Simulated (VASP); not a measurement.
Given:

```xyz
8
Lattice="-0.0199 6.2864 6.2864 6.2665 0.0000 6.2665 3.1333 3.1333 0.0000" Properties=species:S:1:pos:R:3 pbc="T T T"
Zn     9.3899     3.1432     6.2764
Zn     6.2566     3.1432     3.1431
Te     1.6245     1.5088     1.5088
Te     4.7577     1.5088     4.6420
Te     1.4851     4.7815     4.7814
Te     4.6183     4.7815     7.9147
Cd     0.0087     3.1245     3.1245
Cd     3.1420     3.1245     6.2578
```

The numbers are results of PBEsol GGA, VASP's PBE PAW potentials (set 64) (plane waves; VASP), not measurements. Run with 400 eV cut-off, 4×4×7 Γ-centred mesh, tetrahedra with Blöchl corrections, potentials Zn Te Cd.

The cores are frozen, which limits the accuracy of field gradients.

### Question
Give the principal components of the electric field gradient (V/Å²) and the asymmetry η at each nucleus, as this run gives them.

### Answer

```json
[
 {"atom": "Zn1", "Vxx": "2.5", "Vyy": "2.3", "Vzz": "-4.8", "η": "0.03"},
 {"atom": "Zn2", "Vxx": "2.5", "Vyy": "2.3", "Vzz": "-4.8", "η": "0.03"},
 {"atom": "Te3", "Vxx": "18.6", "Vyy": "17.7", "Vzz": "-36.4", "η": "0.02"},
 {"atom": "Te4", "Vxx": "18.6", "Vyy": "17.7", "Vzz": "-36.4", "η": "0.02"},
 {"atom": "Te5", "Vxx": "-27.8", "Vyy": "-27.1", "Vzz": "54.9", "η": "0.01"},
 {"atom": "Te6", "Vxx": "-27.8", "Vyy": "-27.1", "Vzz": "54.9", "η": "0.01"},
 {"atom": "Cd7", "Vxx": "1.3", "Vyy": "1.0", "Vzz": "-2.3", "η": "0.11"},
 {"atom": "Cd8", "Vxx": "1.3", "Vyy": "1.0", "Vzz": "-2.3", "η": "0.11"}
]
```

The structure was generated: Cd2Zn2Te4 was put into an ordered model structure (R3m), which need not be its known phase. It was relaxed first. In ideal R3m symmetry, every atom here lies on a threefold axis, so Vxx = Vyy and η = 0. The small nonzero η are numerical artefacts: the k-mesh doesn't keep the threefold symmetry.
